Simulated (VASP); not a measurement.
Level of theory: PBE GGA, VASP's PBE PAW potentials (set 64) (plane waves; VASP).

VASP ran on this input.

POSCAR:
```
Ir(110) slab
1
    2.7377969643     0.0000000000     0.0000000000
    0.0000000000     3.8718296546    -0.0000000000
   -0.0000000000    -0.0000000000    31.5511163740
Ir
12
Direct
  0.0000000000   0.0000000000   0.2613730000
  0.5000000000   0.5000000000   0.3047600000
  0.0000000000   0.0000000000   0.3481470000
  0.5000000000   0.5000000000   0.3915330000
  0.0000000000   0.0000000000   0.4349200000
  0.5000000000   0.5000000000   0.4783070000
  0.0000000000   0.0000000000   0.5216930000
  0.5000000000   0.5000000000   0.5650800000
  0.0000000000   0.0000000000   0.6084670000
  0.5000000000   0.5000000000   0.6518530000
  0.0000000000   0.0000000000   0.6952400000
  0.5000000000   0.5000000000   0.7386270000
```

KPOINTS:
```
K-points
0
G
10 7 1
```

INCAR:
```
SYSTEM  =  Ir(110) slab
PREC  =  Normal; ENCUT  =  400; LREAL  =  F
LASPH  =  T
EDIFF  =  1E-5; NELM  =  100; NELMIN  =  4
ALGO  =  Normal; LMAXMIX  =  6
ISMEAR  =  1; SIGMA  =  0.1
GGA  =  PE
IBRION  =  2; NSW  =  50; ISIF  =  2
EDIFFG  =  -0.03
LWAVE  =  T; LCHARG  =  F
DIPOL  =  0.5 0.5 0.5
LDIPOL  =  T; IDIPOL  =  3
```

POTCAR, in this order: Ir (PBE.64 set). Program: vasp_std.

The run wrote:

OUTCAR:
```
 ion  position               nearest neighbor table
   1  0.000  0.000  0.261-   2 2.74   2 2.74   2 2.74   2 2.74   3 2.74
   2  0.500  0.500  0.305-   4 2.74   3 2.74   3 2.74   3 2.74   3 2.74   1 2.74   1 2.74   1 2.74
                             1 2.74
   3  0.000  0.000  0.348-   5 2.74   4 2.74   4 2.74   4 2.74   4 2.74   2 2.74   2 2.74   2 2.74
                             2 2.74   1 2.74
   4  0.500  0.500  0.392-   2 2.74   3 2.74   3 2.74   3 2.74   3 2.74   5 2.74   5 2.74   5 2.74
                             5 2.74   6 2.74
   5  0.000  0.000  0.435-   3 2.74   7 2.74   4 2.74   4 2.74   4 2.74   4 2.74   6 2.74   6 2.74
                             6 2.74   6 2.74
   6  0.500  0.500  0.478-   8 2.74   7 2.74   7 2.74   7 2.74   7 2.74   5 2.74   5 2.74   5 2.74
                             5 2.74   4 2.74
   7  0.000  0.000  0.522-   5 2.74   6 2.74   6 2.74   6 2.74   6 2.74   8 2.74   8 2.74   8 2.74
                             8 2.74   9 2.74
   8  0.500  0.500  0.565-   6 2.74  10 2.74   9 2.74   9 2.74   9 2.74   9 2.74   7 2.74   7 2.74
                             7 2.74   7 2.74
   9  0.000  0.000  0.608-  11 2.74  10 2.74  10 2.74  10 2.74  10 2.74   8 2.74   8 2.74   8 2.74
                             8 2.74   7 2.74
  10  0.500  0.500  0.652-   8 2.74   9 2.74   9 2.74   9 2.74   9 2.74  11 2.74  11 2.74  11 2.74
                            11 2.74  12 2.74
  11  0.000  0.000  0.695-   9 2.74  10 2.74  10 2.74  10 2.74  10 2.74  12 2.74  12 2.74  12 2.74
                            12 2.74
  12  0.500  0.500  0.739-  11 2.74  11 2.74  11 2.74  11 2.74  10 2.74
  LATTYP: Found a simple orthorhombic cell.
 ALAT       =     2.7377969643
 B/A-ratio  =     1.4142135831
 C/A-ratio  =    11.5242718088
 Subroutine PRICEL returns:
 Original cell was already a primitive cell.
 Subroutine GETGRP returns: Found  8 space group operations
The static configuration has the point symmetry C_2v.
 The point group associated with its full space group is D_2h.
The dynamic configuration has the point symmetry C_2v.
 Subroutine INISYM returns: Found  8 space group operations
 Subroutine IBZKPT returns following result:
 Found     24 irreducible k-points:

 Following reciprocal coordinates:
            Coordinates               Weight
  0.000000  0.000000  0.000000      1.000000
  0.100000  0.000000  0.000000      2.000000
  0.200000  0.000000  0.000000      2.000000
  0.300000  0.000000  0.000000      2.000000
  0.400000  0.000000  0.000000      2.000000
  0.500000  0.000000  0.000000      1.000000
  0.000000  0.142857  0.000000      2.000000
  0.100000  0.142857  0.000000      4.000000
  0.200000  0.142857  0.000000      4.000000
  0.300000  0.142857  0.000000      4.000000
  0.400000  0.142857  0.000000      4.000000
  0.500000  0.142857  0.000000      2.000000
  0.000000  0.285714  0.000000      2.000000
  0.100000  0.285714  0.000000      4.000000
  0.200000  0.285714  0.000000      4.000000
  0.300000  0.285714  0.000000      4.000000
  0.400000  0.285714  0.000000      4.000000
  0.500000  0.285714  0.000000      2.000000
  0.000000  0.428571  0.000000      2.000000
  0.100000  0.428571  0.000000      4.000000
  0.200000  0.428571  0.000000      4.000000
  0.300000  0.428571  0.000000      4.000000
  0.400000  0.428571  0.000000      4.000000
  0.500000  0.428571  0.000000      2.000000
   k-points           NKPTS =     24   k-points in BZ     NKDIM =     24   number of bands    NBANDS=     64
   number of dos      NEDOS =    301   number of ions     NIONS =     12
   total plane-waves  NPLWV =  44800
   dimension x,y,z NGX =    14 NGY =   20 NGZ =  160
   dimension x,y,z NGXF=    28 NGYF=   40 NGZF=  320
   ions per type =              12
   PREC   = normal    normal or accurate (medium, high low for compatibility)
   ISTART =      0    job   : 0-new  1-cont  2-samecut
   ICHARG =      2    charge: 1-file 2-atom 10-const
   ISPIN  =      1    spin polarized calculation?
   LNONCOLLINEAR =      F non collinear calculations
   LSORBIT =      F    spin-orbit coupling
...
```

**OSZICAR**
```
...
DAV:   1    -0.102370803679E+03   -0.10288E-01   -0.70233E+00  3072   0.862E+00    0.428E-01
DAV:   2    -0.102392824541E+03   -0.22021E-01   -0.14203E-01  4752   0.233E+00    0.109E+00
DAV:   3    -0.102385504381E+03    0.73202E-02   -0.58328E-02  5104   0.221E+00    0.725E-01
DAV:   4    -0.102381433282E+03    0.40711E-02   -0.12707E-02  5296   0.972E-01    0.421E-01
DAV:   5    -0.102380830965E+03    0.60232E-03   -0.18191E-03  4848   0.321E-01    0.290E-01
DAV:   6    -0.102381183975E+03   -0.35301E-03   -0.32379E-03  5152   0.382E-01    0.308E-01
DAV:   7    -0.102380447041E+03    0.73693E-03   -0.29615E-03  5400   0.443E-01    0.998E-02
DAV:   8    -0.102380372126E+03    0.74915E-04   -0.60562E-04  5272   0.180E-01    0.407E-02
DAV:   9    -0.102380356614E+03    0.15512E-04   -0.10523E-04  4320   0.782E-02    0.205E-02
DAV:  10    -0.102380357059E+03   -0.44541E-06   -0.17068E-05  1912   0.361E-02
   4 F= -.10238036E+03 E0= -.10237951E+03  d E =-.198441E-01
       N       E                     dE             d eps       ncg     rms          rms(c)
DAV:   1    -0.102380590136E+03   -0.23352E-03   -0.14700E+00  3072   0.394E+00    0.197E-01
DAV:   2    -0.102386487223E+03   -0.58971E-02   -0.31325E-02  4792   0.116E+00    0.612E-01
DAV:   3    -0.102383406741E+03    0.30805E-02   -0.15300E-02  5032   0.114E+00    0.301E-01
DAV:   4    -0.102382748741E+03    0.65800E-03   -0.22279E-03  5112   0.391E-01    0.197E-01
DAV:   5    -0.102382634091E+03    0.11465E-03   -0.32781E-04  4600   0.135E-01    0.146E-01
DAV:   6    -0.102382670422E+03   -0.36331E-04   -0.59425E-04  5088   0.164E-01    0.134E-01
DAV:   7    -0.102382529696E+03    0.14073E-03   -0.68990E-04  5416   0.210E-01    0.354E-02
DAV:   8    -0.102382524080E+03    0.56159E-05   -0.14308E-04  4816   0.912E-02    0.238E-02
DAV:   9    -0.102382519314E+03    0.47663E-05   -0.14939E-05  2032   0.401E-02
   5 F= -.10238252E+03 E0= -.10238171E+03  d E =-.220064E-01
       N       E                     dE             d eps       ncg     rms          rms(c)
DAV:   1    -0.102383244969E+03   -0.72089E-03   -0.82393E-01  3072   0.295E+00    0.134E-01
DAV:   2    -0.102388208310E+03   -0.49633E-02   -0.20952E-02  4928   0.994E-01    0.618E-01
DAV:   3    -0.102384514641E+03    0.36937E-02   -0.87611E-03  4728   0.875E-01    0.178E-01
DAV:   4    -0.102384407863E+03    0.10678E-03   -0.86059E-04  4776   0.232E-01    0.127E-01
DAV:   5    -0.102384413365E+03   -0.55023E-05   -0.19017E-04  4512   0.104E-01    0.137E-01
DAV:   6    -0.102384468867E+03   -0.55502E-04   -0.43254E-04  4984   0.150E-01    0.114E-01
DAV:   7    -0.102384305914E+03    0.16295E-03   -0.57353E-04  5104   0.178E-01    0.296E-02
DAV:   8    -0.102384301882E+03    0.40319E-05   -0.70548E-05  3304   0.641E-02
   6 F= -.10238430E+03 E0= -.10238353E+03  d E =-.178257E-02
       N       E                     dE             d eps       ncg     rms          rms(c)
DAV:   1    -0.102384319272E+03   -0.13358E-04   -0.29214E-02  3080   0.556E-01    0.366E-02
DAV:   2    -0.102385034114E+03   -0.71484E-03   -0.18834E-03  5392   0.355E-01    0.253E-01
DAV:   3    -0.102384361458E+03    0.67266E-03   -0.14806E-03  5344   0.339E-01    0.316E-02
DAV:   4    -0.102384360294E+03    0.11640E-05   -0.75258E-05  3584   0.616E-02
   7 F= -.10238436E+03 E0= -.10238361E+03  d E =-.184098E-02
       N       E                     dE             d eps       ncg     rms          rms(c)
DAV:   1    -0.102384356744E+03    0.47144E-05   -0.27905E-03  3088   0.176E-01    0.196E-02
DAV:   2    -0.102384363869E+03   -0.71254E-05   -0.56299E-05  3312   0.500E-02    0.227E-02
DAV:   3    -0.102384369930E+03   -0.60603E-05   -0.42488E-05  2416   0.619E-02    0.375E-02
DAV:   4    -0.102384361940E+03    0.79901E-05   -0.17442E-05  2248   0.466E-02
   8 F= -.10238436E+03 E0= -.10238363E+03  d E =-.184263E-02
       N       E                     dE             d eps       ncg     rms          rms(c)
DAV:   1    -0.102384361779E+03    0.81510E-05   -0.92521E-04  3088   0.993E-02    0.175E-02
DAV:   2    -0.102384398013E+03   -0.36235E-04   -0.13909E-04  3768   0.880E-02    0.577E-02
DAV:   3    -0.102384381129E+03    0.16884E-04   -0.16767E-04  3368   0.112E-01    0.441E-02
DAV:   4    -0.102384361636E+03    0.19494E-04   -0.42331E-05  2504   0.702E-02    0.752E-03
DAV:   5    -0.102384361971E+03   -0.33509E-06   -0.65429E-06  1832   0.160E-02
   9 F= -.10238436E+03 E0= -.10238361E+03  d E =-.184266E-02
       N       E                     dE             d eps       ncg     rms          rms(c)
DAV:   1    -0.102384632450E+03   -0.27081E-03   -0.13630E-01  3072   0.120E+00    0.414E-02
DAV:   2    -0.102384897324E+03   -0.26487E-03   -0.20695E-03  4728   0.283E-01    0.912E-02
DAV:   3    -0.102384858696E+03    0.38628E-04   -0.50820E-04  5112   0.205E-01    0.108E-01
DAV:   4    -0.102384820412E+03    0.38284E-04   -0.34565E-05  2368   0.534E-02    0.788E-02
DAV:   5    -0.102384819640E+03    0.77201E-06   -0.17256E-05  2096   0.393E-02
  10 F= -.10238482E+03 E0= -.10238403E+03  d E =-.457669E-03
       N       E                     dE             d eps       ncg     rms          rms(c)
DAV:   1    -0.102383799048E+03    0.10214E-02   -0.12267E+00  3072   0.359E+00    0.141E-01
DAV:   2    -0.102386104851E+03   -0.23058E-02   -0.18306E-02  4784   0.843E-01    0.270E-01
DAV:   3    -0.102385931323E+03    0.17353E-03   -0.51573E-03  5408   0.656E-01    0.357E-01
DAV:   4    -0.102385798520E+03    0.13280E-03   -0.30945E-04  3664   0.107E-01    0.325E-01
DAV:   5    -0.102385602126E+03    0.19639E-03   -0.55907E-04  5272   0.166E-01    0.287E-01
DAV:   6    -0.102385170466E+03    0.43166E-03   -0.12306E-03  5624   0.303E-01    0.109E-01
DAV:   7    -0.102385046636E+03    0.12383E-03   -0.55300E-04  4496   0.130E-01    0.949E-02
DAV:   8    -0.102385036457E+03    0.10179E-04   -0.96416E-05  4344   0.778E-02    0.865E-02
DAV:   9    -0.102385034027E+03    0.24300E-05   -0.15041E-05  1896   0.297E-02
  11 F= -.10238503E+03 E0= -.10238424E+03  d E =-.672056E-03
       N       E                     dE             d eps       ncg     rms          rms(c)
DAV:   1    -0.102385001648E+03    0.34809E-04   -0.10170E-01  3072   0.103E+00    0.494E-02
DAV:   2    -0.102385604537E+03   -0.60289E-03   -0.26147E-03  5000   0.383E-01    0.213E-01
DAV:   3    -0.102385144080E+03    0.46046E-03   -0.11101E-03  5184   0.292E-01    0.665E-02
DAV:   4    -0.102385124598E+03    0.19482E-04   -0.14122E-04  4400   0.104E-01    0.408E-02
DAV:   5    -0.102385120487E+03    0.41103E-05   -0.12823E-05  2032   0.282E-02
  12 F= -.10238512E+03 E0= -.10238432E+03  d E =-.758517E-03
       N       E                     dE             d eps       ncg     rms          rms(c)
DAV:   1    -0.102385027883E+03    0.96715E-04   -0.83895E-02  3072   0.943E-01    0.501E-02
DAV:   2    -0.102385795067E+03   -0.76718E-03   -0.24933E-03  4928   0.412E-01    0.243E-01
DAV:   3    -0.102385120368E+03    0.67470E-03   -0.17455E-03  5432   0.369E-01    0.767E-02
DAV:   4    -0.102385126153E+03   -0.57847E-05   -0.87289E-05  3488   0.524E-02
  13 F= -.10238513E+03 E0= -.10238438E+03  d E =-.764182E-03
       N       E                     dE             d eps       ncg     rms          rms(c)
DAV:   1    -0.102385210261E+03   -0.89892E-04   -0.80417E-02  3072   0.890E-01    0.834E-02
DAV:   2    -0.102386820013E+03   -0.16098E-02   -0.41528E-03  5416   0.489E-01    0.374E-01
DAV:   3    -0.102385496463E+03    0.13235E-02   -0.54254E-03  5312   0.646E-01    0.150E-01
DAV:   4    -0.102385340118E+03    0.15635E-03   -0.44719E-04  5064   0.155E-01    0.819E-02
DAV:   5    -0.102385301284E+03    0.38834E-04   -0.76052E-05  3528   0.738E-02    0.492E-02
DAV:   6    -0.102385301957E+03   -0.67279E-06   -0.93697E-05  3880   0.695E-02
  14 F= -.10238530E+03 E0= -.10238450E+03  d E =-.175804E-03
```

**OUTCAR**
```
------------------------ aborting loop because EDIFF is reached ----------------------------------------
  FORCE on cell =-STRESS in cart. coord.  units (eV):
  Direction    XX          YY          ZZ          XY          YZ          ZX
  --------------------------------------------------------------------------------------
  Total       -7.2863320     -1.4234445     -0.6247759      0.0000000      0.0000000      0.0000000
  in kB      -34.9049748     -6.8189721     -2.9929720      0.0000000      0.0000000      0.0000000
  external PRESSURE =     -14.9056396 kB  Pullay stress =       0.0000000 kB
  volume of cell :      334.45
      direct lattice vectors                 reciprocal lattice vectors
     2.737796964  0.000000000  0.000000000     0.365257181  0.000000000  0.000000000
     0.000000000  3.871829655  0.000000000     0.000000000  0.258275825  0.000000000
     0.000000000  0.000000000 31.551116374     0.000000000  0.000000000  0.031694600
 POSITION                                       TOTAL-FORCE (eV/Angst)
 -----------------------------------------------------------------------------------
      0.00000      0.00000      8.36619         0.000000      0.000000      0.017153
      1.36890      1.93591      9.53622         0.000000      0.000000      0.021255
      0.00000      0.00000     11.00295         0.000000      0.000000      0.005294
      1.36890      1.93591     12.34893         0.000000      0.000000      0.005429
      0.00000      0.00000     13.70645         0.000000      0.000000      0.002942
      1.36890      1.93591     15.08154         0.000000      0.000000     -0.002971
      0.00000      0.00000     16.46958         0.000000      0.000000      0.002971
      1.36890      1.93591     17.84466         0.000000      0.000000     -0.002942
      0.00000      0.00000     19.20218         0.000000      0.000000     -0.005429
      1.36890      1.93591     20.54816         0.000000      0.000000     -0.005294
      0.00000      0.00000     22.01490         0.000000      0.000000     -0.021255
      1.36890      1.93591     23.18493         0.000000      0.000000     -0.017153
 -----------------------------------------------------------------------------------
    total drift:                                0.000000      0.000000      0.000000
  FREE ENERGIE OF THE ION-ELECTRON SYSTEM (eV)
  ---------------------------------------------------
  free  energy   TOTEN  =      -102.3853019566 eV

  energy  without entropy=     -102.3828967160  energy(sigma->0) =     -102.38450021

 reached required accuracy - stopping structural energy minimisation
```
(Selected blocks of OUTCAR.)

CONTCAR:
```
Ir(110) slab
   1.00000000000000
     2.7377969643000002    0.0000000000000000    0.0000000000000000
     0.0000000000000000    3.8718296545999999    0.0000000000000000
     0.0000000000000000    0.0000000000000000   31.5511163739999994
  Ir
    12
Direct
     0.0000000000000000    0.0000000000000000    0.2651629467437130
     0.5000000000000000    0.5000000000000000    0.3022465913972120
     0.0000000000000000    0.0000000000000000    0.3487342128643927
     0.5000000000000000    0.5000000000000000    0.3913945392853925
     0.0000000000000000    0.0000000000000000    0.4344205289938476
     0.5000000000000000    0.5000000000000000    0.4780032670331779
     0.0000000000000000    0.0000000000000000    0.5219967329668220
     0.5000000000000000    0.5000000000000000    0.5655794710061524
     0.0000000000000000    0.0000000000000000    0.6086054607146076
     0.5000000000000000    0.5000000000000000    0.6512657871356071
     0.0000000000000000    0.0000000000000000    0.6977534086027879
     0.5000000000000000    0.5000000000000000    0.7348370532562872
```

The cell is a thin slab with vacuum, built from Ir (fcc): (110) face.
